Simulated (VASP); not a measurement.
Given:

```yaml
crystal:
  lattice:
    - [0.00000, 2.18399, 2.18399]
    - [2.18399, 0.00000, 2.18399]
    - [2.18399, 2.18399, 0.00000]
  atoms:
    - { symbol: Al, position: [0.00000, 0.00000, 0.00000] }
    - { symbol: N, position: [0.75000, 0.75000, 0.75000] }
```

These are r2SCAN meta-GGA, VASP's PBE PAW potentials (set 64) (plane waves; VASP 6.6.1) values and carry that method's errors. Settings: 520 eV cut-off, 12×12×12 Γ-centred mesh, tetrahedra with Blöchl corrections, potentials Al N.

Task: The job: AlN (space group F-43m), 2 atoms, r2SCAN, static run plus bands along six high-symmetry lines (10 k-points each), 520 eV, 12×12×12 Γ-centred mesh. Roughly how much core time does it take on a busy server core?

Result: About 2 core-minutes (one run on a shared machine, a rough figure). The mesh had 72 irreducible k-points, and the run had 8 bands, up to 569 plane waves and 24 electronic steps.

The structure comes from a computed database's AlN entry (F-43m); how it stands against other phases isn't given here. The cell was held fixed in this run.
